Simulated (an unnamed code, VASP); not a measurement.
**Cross-check of GeCl2 between VASP and the unnamed code**

Aim: how closely do two programs agree when they are given the same cell, functional and k mesh? The cell is generated by rule, not measured, and may not be a known phase. The cell is taken from a series of runs on this material, whose earlier steps may have relaxed, scaled, displaced or heated it; both programs get it as it stands.

Program: the unnamed code. Level of theory: plane waves, with VASP 6.6.1 beside it; PBEsol. Results are calculated unless marked as measured.

The structure was built from a prototype and need not be the compound's stable phase.

**1. Set-up**

Symmetry: P2_1/m, No. 11, monoclinic system. Conventional cell: a = 4.589 Å, b = 6.490 Å, c = 4.589 Å, α = 90.00°, β = 90.00°, γ = 90.00°. Ge has 6 Cl at 2.68 to 2.82 Å nearest. Nearest to Cl lie 3 Ge at 2.68 to 2.82 Å. Farther neighbours and most contacts between anions are not listed.

**2. VASP: single point, PBEsol, pair 1**

With cell and atoms fixed, the geometry can't cause a difference; cores, projectors, grids and the points listed under the comparison can.

Lines of VASP's logs that name or quote its potential files are left out.

File INCAR:

```
SYSTEM = GeCl2
PREC = Accurate
ENCUT = 500
EDIFF = 1E-06
NELM = 120
ISMEAR = 0
SIGMA = 0.02
LREAL = .FALSE.
ALGO = Normal
GGA = PS
NBANDS = 34
LORBIT = 11
LWAVE = .FALSE.
LCHARG = .FALSE.
ISIF = 2
LASPH = .TRUE.
GGA_COMPAT = .FALSE.
EFERMI = MIDGAP
KPAR = 2
```

File POSCAR:

```
GeCl2
1.0
    0.0000000000     -3.2449479433     -3.2449479433
    0.0000000000      3.2449479433     -3.2449479433
    6.4898958866      0.0000000000      0.0000000000
Ge Cl
2 4
Direct
    0.5303971613      0.5025912352      0.5000000000
    0.9696028387      0.9974087648      0.0000000000
    0.9939498193      0.5005157535      0.7500000000
    0.5060501807      0.9994842465      0.2500000000
    0.9939498193      0.5005157535      0.2500000000
    0.5060501807      0.9994842465      0.7500000000
```

File KPOINTS:

```
Automatic mesh
0
Gamma
6 6 4
0 0 0
```

Potentials, in the order of the species: Ge_d and Cl (PBE family, release 64).

On the command line:

```bash
mpirun -np 2 vasp_std
```

Numbers of over 12 decimals in the logs are rounded to 6 here.

The log of the run:

```text
[banner, memory and clock lines left out]
running    2 mpi-ranks, on    1 nodes
 distrk:  each k-point on    1 cores,    2 groups
 distr:  one band on    1 cores,    1 groups

 POSCAR found type information on POSCAR GeCl
 POSCAR found :  2 types and       6 ions
|                                                                             |
|               ----> ADVICE to this user running VASP <----                  |
|                                                                             |
|     You enforced a specific xc type in the INCAR file but a different       |
|     [... a line on the potential file left out ...]
|     I HOPE YOU KNOW WHAT YOU ARE DOING!                                     |
|                                                                             |

 LDA part: xc-table for (Slater+PW92), standard interpolation
 POSCAR, INCAR and KPOINTS ok, starting setup
 FFT: planning ... GRIDC
 FFT: planning ... GRID_SOFT
 FFT: planning ... GRID
 WAVECAR not read
 entering main loop
       N       E                     dE             d eps       ncg     rms          rms(c)
DAV:   1     0.591511532693E+03    0.59151E+03   -0.25551E+04  5140   0.307E+03
DAV:   2     0.900444388584E+02   -0.50147E+03   -0.48745E+03  4296   0.799E+02
DAV:   3    -0.157385942170E+02   -0.10578E+03   -0.10291E+03  5030   0.200E+02
DAV:   4    -0.223863127957E+02   -0.66477E+01   -0.65960E+01  4558   0.599E+01
DAV:   5    -0.226040559250E+02   -0.21774E+00   -0.21737E+00  5034   0.110E+01    0.841E+00
DAV:   6    -0.217617039817E+02    0.84235E+00   -0.14665E+00  5538   0.874E+00    0.498E+00
DAV:   7    -0.217311854412E+02    0.30519E-01   -0.42078E-01  5246   0.312E+00    0.217E+00
DAV:   8    -0.217338899264E+02   -0.27045E-02   -0.76892E-02  5150   0.238E+00    0.218E-01
DAV:   9    -0.217322439509E+02    0.16460E-02   -0.67124E-03  6008   0.783E-01    0.898E-02
DAV:  10    -0.217325739715E+02   -0.33002E-03   -0.96690E-04  4636   0.184E-01    0.547E-02
DAV:  11    -0.217326694513E+02   -0.95480E-04   -0.11546E-04  4396   0.714E-02    0.196E-02
DAV:  12    -0.217326789099E+02   -0.94586E-05   -0.16310E-05  4968   0.294E-02    0.788E-03
DAV:  13    -0.217326834230E+02   -0.45130E-05   -0.10453E-05  4218   0.255E-02    0.203E-03
DAV:  14    -0.217326833186E+02    0.10437E-06   -0.57729E-07  2712   0.765E-03
   1 F= -.21732683E+02 E0= -.21732683E+02  d E =0.000000E+00
```

From OUTCAR (step 2):

```text
ion  position               nearest neighbor table
   1  0.530  0.503  0.500-   3 2.68   5 2.68
   2  0.970  0.997  0.000-   4 2.68   6 2.68
   3  0.994  0.501  0.750-   1 2.68
   4  0.506  0.999  0.250-   2 2.68
   5  0.994  0.501  0.250-   1 2.68
   6  0.506  0.999  0.750-   2 2.68

  LATTYP: Found a simple tetragonal cell.
 ALAT       =     4.5890493906
 C/A-ratio  =     1.4142135624

 Subroutine GETGRP returns: Found  4 space group operations
 (whereof  2 operations were pure point group operations)

The static configuration has the point symmetry C_1h.
 The point group associated with its full space group is C_2h.

 Found     60 irreducible k-points:

   k-points           NKPTS =     60   k-points in BZ     NKDIM =     60   number of bands    NBANDS=     34

   dimension x,y,z NGX =    36 NGY =   36 NGZ =   48
   dimension x,y,z NGXF=    72 NGYF=   72 NGZF=   96

   ENCUT  =  500.0 eV  36.75 Ry    6.06 a.u.   8.37  8.37 11.83*2*pi/ulx,y,z

   NELECT =      56.0000    total number of electrons

 k-points in reciprocal lattice and weights: Automatic mesh
   0.00000000  0.00000000  0.00000000       0.007
   0.16666667  0.00000000  0.00000000       0.014
   0.00000000  0.16666667  0.00000000       0.014
   0.33333333  0.00000000  0.00000000       0.014
   0.00000000  0.33333333  0.00000000       0.014
   0.50000000  0.00000000  0.00000000       0.007
   0.00000000  0.50000000  0.00000000       0.007
   0.16666667  0.16666667  0.00000000       0.014
  -0.16666667  0.16666667  0.00000000       0.014
[...]
-0.33333333  0.50000000  0.50000000       0.014
   0.50000000  0.50000000  0.50000000       0.007

 average (electrostatic) potential at core
       1 -76.1681       2 -76.1681       3 -92.2142       4 -92.2142       5 -92.2142
       6 -92.2142

 E-fermi :   3.4923

 k-point     1 :       0.0000    0.0000    0.0000
  band No.  band energies     occupation
    ...
     24       0.7171      2.00000
     25       0.9515      2.00000
     26       1.6026      2.00000
     27       1.6131      2.00000
     28       1.9476      2.00000
     29       4.9074      0.00000
     30       5.0108      0.00000
     31       5.0452      0.00000
     32       5.2288      0.00000
     33       7.5672      0.00000
    ...

 k-point     2 :       0.1667    0.0000    0.0000
  band No.  band energies     occupation
    ...
     24       1.0631      2.00000
     25       1.2174      2.00000
     26       1.2640      2.00000
     27       1.4044      2.00000
     28       1.8967      2.00000
     29       5.0398      0.00000
     30       5.0835      0.00000
     31       5.3946      0.00000
     32       5.8097      0.00000
     33       7.2541      0.00000
    ...

 k-point     3 :       0.0000    0.1667    0.0000
  band No.  band energies     occupation
    ...
     24       1.1266      2.00000
     25       1.1584      2.00000
     26       1.1850      2.00000
     27       1.4366      2.00000
     28       1.8950      2.00000
     29       4.9857      0.00000
     30       5.1484      0.00000
     31       5.3948      0.00000
     32       5.8030      0.00000
     33       7.2411      0.00000
    ...

  Total        0.0528995      0.3318149      0.3402764      0.0000000      0.0295041      0.0000000
  in kB        0.6201244      3.8897646      3.9889562      0.0000000      0.3458676      0.0000000
  external PRESSURE =       2.8329484 kB  Pullay stress =       0.0000000 kB

  energy-cutoff  :      500.00
  volume of cell :      136.67
      direct lattice vectors                 reciprocal lattice vectors
     0.000000000 -3.244947943 -3.244947943     0.000000000 -0.154085677 -0.154085677
     0.000000000  3.244947943 -3.244947943     0.000000000  0.154085677 -0.154085677
     6.489895887  0.000000000  0.000000000     0.154085677  0.000000000  0.000000000

 POSITION                                       TOTAL-FORCE (eV/Angst)
 -----------------------------------------------------------------------------------
      3.24495     -0.09023     -3.35199         0.000000     -0.123834     -0.147075
      0.00000      0.09023     -6.38285         0.000000      0.123834      0.147075
      4.86742     -1.60117     -4.84946        -0.001490      0.002009      0.000942
      1.62247      1.60117     -4.88538        -0.001490     -0.002009     -0.000942
      1.62247     -1.60117     -4.84946         0.001490      0.002009      0.000942
      4.86742      1.60117     -4.88538         0.001490     -0.002009     -0.000942
 -----------------------------------------------------------------------------------
    total drift:                               -0.000000      0.000000     -0.000000

  FREE ENERGIE OF THE ION-ELECTRON SYSTEM (eV)
  ---------------------------------------------------
  free  energy   TOTEN  =       -21.7326833186 eV

  energy  without entropy=      -21.7326833186  energy(sigma->0) =      -21.73268332

 total charge
# of ion       s       p       d       tot
------------------------------------------
    1        1.428   0.474  10.019  11.921
    2        1.428   0.474  10.019  11.921
    3        1.600   3.466   0.000   5.066
    4        1.600   3.466   0.000   5.066
    5        1.600   3.466   0.000   5.066
    6        1.600   3.466   0.000   5.066
--------------------------------------------------
tot          9.256  14.810  20.037  44.104

[... 3 further parts left out ...]
```

The gap is read on the k-mesh alone, so it is an upper bound where the band edges lie off the mesh.

**3. The unnamed code: single point, PBEsol, pair 1**

The unnamed code runs on its default PAW (the set named soft_2) files.

The same cell, functional, mesh and smearing now go to the unnamed code, which takes its cutoff from its data sets.

File input.yaml:

```yaml
crystal:
  lattice:
    - [0.0, -3.2449479433, -3.2449479433]
    - [0.0, 3.2449479433, -3.2449479433]
    - [6.4898958866, 0.0, 0.0]
  atoms:
    - { symbol: Ge, position: [0.5303971613, 0.5025912352, 0.5] }
    - { symbol: Ge, position: [-0.0303971613, -0.0025912352, 0.0] }
    - { symbol: Cl, position: [-0.0060501807, 0.5005157535, 0.75] }
    - { symbol: Cl, position: [0.5060501807, -0.0005157535, 0.25] }
    - { symbol: Cl, position: [-0.0060501807, 0.5005157535, 0.25] }
    - { symbol: Cl, position: [0.5060501807, -0.0005157535, 0.75] }
kpoints:
  mp_grid: { grid: [6, 6, 4] }
hamiltonian:
  xc: pbesol
scf:
  occupations: { method: gaussian, width: 0.02 }
output:
  forces: true
  stress: true
  eigenvalues: true
```

On the command line:

```bash
dft run input.yaml --threads 4 --pin off --max-ram 7168MiB --backend cpu --events-out ev --progress --plain --runs-dir out
```

The log of the run:

```text
Engine: dft, aarch64-unknown-linux-gnu
Pseudopotentials: kind: paw
Pseudopotential: Ge, paw, valence charge 14, recommended cutoff 420 eV (normal), Ge.paw
Pseudopotential: Cl, paw, valence charge 7, recommended cutoff 420 eV (normal), Cl.paw
Functional definition: PBEsol
  exchange = pbesol_x
  correlation = pbesol_c
Crystal: 6 atoms, lattice volume = 136.673 Å³
Basis set: ecut = 420 eV, 2701 PW (Γ), exchange–correlation on 64×64×90 points (8 copies of the dense FFT grid, shifted against one another)
Bands: 34, of which v1, the nominal top of the filled ones, is band 28 counted from 1 (27 counted from 0)
Symmetry: 4 space group operations
Space group: P21/m (ITA 11), of the structure as read, at distance tolerance 5.2e-5 Å
k-points: 60 of 144
Non-local potential: Ge, projectors of the file, l = 0: 2, l = 1: 2, l = 2: 3, l = 3: 1
Non-local potential: Cl, projectors of the file, l = 0: 2, l = 1: 2, l = 2: 2
PAW form: soft (Blöchl's): semilocal exchange-correlation on the pseudo side does not see the compensation charge
PAW frozen core: Ge, regenerated for the run's functional, and the local potential with it (the file was generated under x = pbe(κ = 0.804, μ = 0.219515), c = pbe(β = 0.066725))
PAW frozen core: Cl, regenerated for the run's functional, and the local potential with it (the file was generated under x = pbe(κ = 0.804, μ = 0.219515), c = pbe(β = 0.066725))
PAW one-centre angular grid: Ge, 590 points (default); XC on 64 Gauss nodes
PAW one-centre angular grid: Cl, 110 points (default); XC on 64 Gauss nodes
Initial density: superposition of atomic densities (neutral atoms: chi_scale 0, normalization atom), corrected by the library's trained network
Initial wavefunctions: pseudopotential atomic-orbital guess
Functional: x = pbesol(κ = 0.804, μ = 0.123457), c = pbesol(β = 0.046)
SCF iter   1: F=—  HF=-12754.131275 eV  |F-HF|=—  |Δ(HF+E_count)|=         —  Δρ=4.25e-3  dr2=3.74e-2  ethr=1.77e-3  ⟨swp⟩=7.5  Hψ=8473  notcnv=0
preconditioner: auto → Resta (q_TF=auto, 2.351 Å⁻¹)  ε∞=3.2  [insulator: Δε(μ)=2.372 eV  Ē_g=16.099 eV  σ=0.020 eV  W_gap=1.00  n_scr=28 (ndim 8)  ℏωp=23.8 eV  f_vac=0.080  D(μ)=0.00/eV (n_scr^D=0)  ε∞_Penn≈3.2]
SCF iter   2: F=—  HF=-12754.118506 eV  |F-HF|=—  |Δ(HF+E_count)|=   1.28e-2  Δρ=1.43e-3  dr2=2.93e-3  ethr=6.67e-5  ⟨swp⟩=2.3  Hψ=3532  notcnv=0  defer=114
SCF iter   3: F=—  HF=-12754.118772 eV  |F-HF|=—  |Δ(HF+E_count)|=   2.66e-4  Δρ=5.23e-4  dr2=2.64e-4  ethr=5.23e-6  ⟨swp⟩=2.6  Hψ=3361  notcnv=0  defer=54
automatic band count: iteration 3 solves 33 bands in place of 34: the levels show a gap, and the empty bands left out lie too high to hold charge; the band table lists the bands solved (type scf.n_extra_bands for more)
SCF iter   4: F=—  HF=-12754.119094 eV  |F-HF|=—  |Δ(HF+E_count)|=   3.21e-4  Δρ=1.39e-4  dr2=2.99e-5  ethr=4.71e-7  ⟨swp⟩=2.0  Hψ=3593  notcnv=0  defer=54
SCF iter   5: F=—  HF=-12754.119113 eV  |F-HF|=—  |Δ(HF+E_count)|=   1.96e-5  Δρ=4.38e-5  dr2=4.73e-6  ethr=5.34e-8  ⟨swp⟩=2.0  Hψ=3548  notcnv=0  defer=54
SCF iter   6: F=—  HF=-12754.119126 eV  |F-HF|=—  |Δ(HF+E_count)|=   1.23e-5  Δρ=1.84e-5  dr2=8.09e-7  ethr=8.44e-9  ⟨swp⟩=2.2  Hψ=3193  notcnv=0  defer=54
SCF iter   7: F=-12754.119128 eV  HF=-12754.119128 eV  |F-HF|=1.13e-7  |Δ(HF+E_count)|=   2.43e-6  Δρ=4.87e-6  dr2=4.13e-8  ethr=1.79e-10  ⟨swp⟩=6.5  Hψ=8644  notcnv=0
SCF 1 converged in 7 iterations: F = -12754.119128 eV  dr2 = 4.13e-8
  greatest PAW one-centre occupation: 0.998 electrons in one spin orbital (limit 2), on the Ge atom at site 1 (counted from 0), in its partial waves of l = 2
SCF converged after 7 iterations
Free energy (F): -12754.119128 eV
Harris-Foulkes:  -12754.119128 eV  (|F-HF|=1.13e-7)
Internal energy: -12754.119128 eV  (E = F + TS)
E sigma→0 (E₀):  -12754.119128 eV
Fermi energy:    5.565073 eV
--- Per-component energies (eV) ---
  E_band       = -426.858189
  E_kinetic    = 858.500624
  E_local      = -6088.680936  (includes V_loc(G=0)·N_el)
  E_nonlocal   = 941.547655
  E_hartree    = 2529.001431
  E_xc         = -571.634482
  E_vxc        = -611.468147  (∫ρ·V_xc dr)
  E_paw        = -6508.535901  (= ΣΔE_a)
  E_vpaw       = -584.759345  (= ΣTr[D̂ρ^β])
  E_aug_tail   = 0.000922  (compensation charges beyond the density's cutoff)
  E_ewald      = -3916.468044
  E_core_change = 2.149601  (= ΣΔE_core)
  E_smearing   = -0.000000  (= −TS)
  E_closure    = 0.000000  (closes the sum)
  Σ components = -12754.119128   (vs F -12754.119128, Δ=0.00e0)
--- Forces (eV/Å), atoms counted from 1 ---
  atom   1  Ge     0.00000000    -0.12389883    -0.14783185
  atom   2  Ge     0.00000000     0.12389883     0.14783185
  atom   3  Cl    -0.00117855     0.00304902     0.00177879
  atom   4  Cl    -0.00117855    -0.00304902    -0.00177879
  atom   5  Cl     0.00117855     0.00304902     0.00177879
  atom   6  Cl     0.00117855    -0.00304902    -0.00177879
  max |Σ_I F_I| component: 2.78e-17 eV/Å
--- Stress (GPa, compression-positive) ---
        0.131783       0.000000       0.000000
        0.000000       0.461357       0.036762
        0.000000       0.036762       0.471106
  P = ⅓ Tr σ = 0.3547 GPa (3.547 kbar)
--- Band table (eV; the first three rows and the last of 60) ---
  k-point 0: bands = [... 24 lower, 3.0263, 3.6787, 3.6897, 4.0234, 6.9761, 7.0790, 7.1129, 7.3032, ... 1 higher]
  k-point 1: bands = [... 24 lower, 3.0619, 3.5521, 3.5645, 3.5690, 6.9360, 7.0922, 7.3851, 7.4892, ... 1 higher]
  k-point 2: bands = [... 24 lower, 3.2687, 3.2687, 3.2949, 3.2949, 6.8401, 6.8401, 8.3514, 8.3514, ... 1 higher]
  k-point 59: bands = [... 24 lower, 3.8013, 3.8013, 3.8911, 3.8911, 8.6394, 8.6394, 8.8517, 8.8517, ... 1 higher]
```

The job ended after 3.2 s (4 threads of Arm Neoverse V2, shared host; peak memory 0.55 GiB).

The run ends at a pressure of 0.35 GPa, with forces up to 0.19 eV/Å.

**4. Side by side**

Known differences besides the potentials themselves: the cutoff is 420 eV in the unnamed code and 500 eV in VASP; the unnamed code makes its cores anew for this functional, VASP keeps those of its PBE data sets. Total energies have different zeros and are not compared.

The two programs side by side:

| quantity | unnamed code | VASP | difference |
| --- | --- | --- | --- |
| pressure (GPa) | 0.35 | 0.28 | +0.07 |
| gap on the k mesh (eV) | 2.436 | 2.440 | -0.004 |

Forces (eV/Å; atoms numbered as in POSCAR):

| atom | unnamed code x, y, z | VASP x, y, z |
| --- | --- | --- |
| Ge1 | 0.000, -0.124, -0.148 | 0.000, -0.124, -0.147 |
| Ge2 | 0.000, 0.124, 0.148 | 0.000, 0.124, 0.147 |
| Cl3 | -0.001, 0.003, 0.002 | -0.001, 0.002, 0.001 |
| Cl4 | -0.001, -0.003, -0.002 | -0.001, -0.002, -0.001 |
| Cl5 | 0.001, 0.003, 0.002 | 0.001, 0.002, 0.001 |
| Cl6 | 0.001, -0.003, -0.002 | 0.001, -0.002, -0.001 |

The forces differ by 0.7 meV/Å r.m.s., which is 1.1 % of the r.m.s. force of 0.064 eV/Å (both taken over all components). A gap on the mesh is an upper bound, since the band edges may lie between its points.

**5. VASP: single point, PBEsol, pair 2**

A single point takes one fixed geometry, so differences don't come from the geometry; what else differs is listed under the comparison.

INCAR is that of step 2.

File POSCAR:

```
GeCl2
1.0
    0.0000000000     -3.2449479433     -3.2449479433
    0.0000000000      3.2449479433     -3.2449479433
    6.4898958866      0.0000000000      0.0000000000
Ge Cl
2 4
Direct
    0.5477669678      0.5040719410      0.5000000000
    0.9522330322      0.9959280590      0.0000000000
    0.9904925732      0.5008104697      0.7500000000
    0.5095074268      0.9991895303      0.2500000000
    0.9904925732      0.5008104697      0.2500000000
    0.5095074268      0.9991895303      0.7500000000
```

KPOINTS is that of step 2.

On the command line:

```bash
mpirun -np 2 vasp_std
```

The log of the run:

```text
[banner, memory and clock lines left out]
running    2 mpi-ranks, on    1 nodes
[...]
[... a notice as in an earlier step ...]

 LDA part: xc-table for (Slater+PW92), standard interpolation
 POSCAR, INCAR and KPOINTS ok, starting setup
[...]
entering main loop
       N       E                     dE             d eps       ncg     rms          rms(c)
DAV:   1     0.589139531243E+03    0.58914E+03   -0.25044E+04  5024   0.308E+03
DAV:   2     0.897392219628E+02   -0.49940E+03   -0.48570E+03  4304   0.773E+02
DAV:   3    -0.157717536027E+02   -0.10551E+03   -0.10220E+03  5066   0.199E+02
DAV:   4    -0.223723902124E+02   -0.66006E+01   -0.65487E+01  4518   0.592E+01
[...]
DAV:  12    -0.217660659693E+02   -0.94808E-05   -0.16545E-05  4958   0.278E-02    0.789E-03
DAV:  13    -0.217660711835E+02   -0.52142E-05   -0.10502E-05  3780   0.233E-02    0.185E-03
DAV:  14    -0.217660711613E+02    0.22125E-07   -0.60597E-07  2918   0.721E-03
   1 F= -.21766071E+02 E0= -.21766071E+02  d E =0.000000E+00
```

Parts of OUTCAR (step 5):

```text
  Total        0.2676188      0.9244318      0.9397730      0.0000000      0.0865348      0.0000000
  in kB        3.1372130     10.8368299     11.0166705      0.0000000      1.0144206      0.0000000
  external PRESSURE =       8.3302378 kB  Pullay stress =       0.0000000 kB

 POSITION                                       TOTAL-FORCE (eV/Angst)
 -----------------------------------------------------------------------------------
      3.24495     -0.14179     -3.41316         0.000000     -0.141479     -0.170583
      0.00000      0.14179     -6.32168         0.000000      0.141479      0.170583
      4.86742     -1.58899     -4.83920         0.003006     -0.028248     -0.026626
      1.62247      1.58899     -4.89564         0.003006      0.028248      0.026626
      1.62247     -1.58899     -4.83920        -0.003006     -0.028248     -0.026626
      4.86742      1.58899     -4.89564        -0.003006      0.028248      0.026626
 -----------------------------------------------------------------------------------
    total drift:                                0.000000      0.000000     -0.000000

  FREE ENERGIE OF THE ION-ELECTRON SYSTEM (eV)
  ---------------------------------------------------
  free  energy   TOTEN  =       -21.7660711613 eV

  energy  without entropy=      -21.7660711613  energy(sigma->0) =      -21.76607116

[... 2 parts as in an earlier step ...]

[... 1 further part left out ...]
[key lines of the parts left out:]
E-fermi :   3.4988
```

The run ends at a pressure of 0.83 GPa, with forces up to 0.22 eV/Å.

[end of part 1 of 2]

[Lines on the potential files, build, host, timing and source positions are cut from VASP's logs without a mark.]

[Logs are printed without paths, hosts, clocks, repeated set-up lines and the standing remarks that a program may print on its own settings, such as how far it seeks lower states.]

[Hosts, paths, dates, database ids (printed as entryN), source tags and the programs' standing remarks are cut or masked in the printed files.]

[VASP runs that did not converge can be left out without a line of their own.]
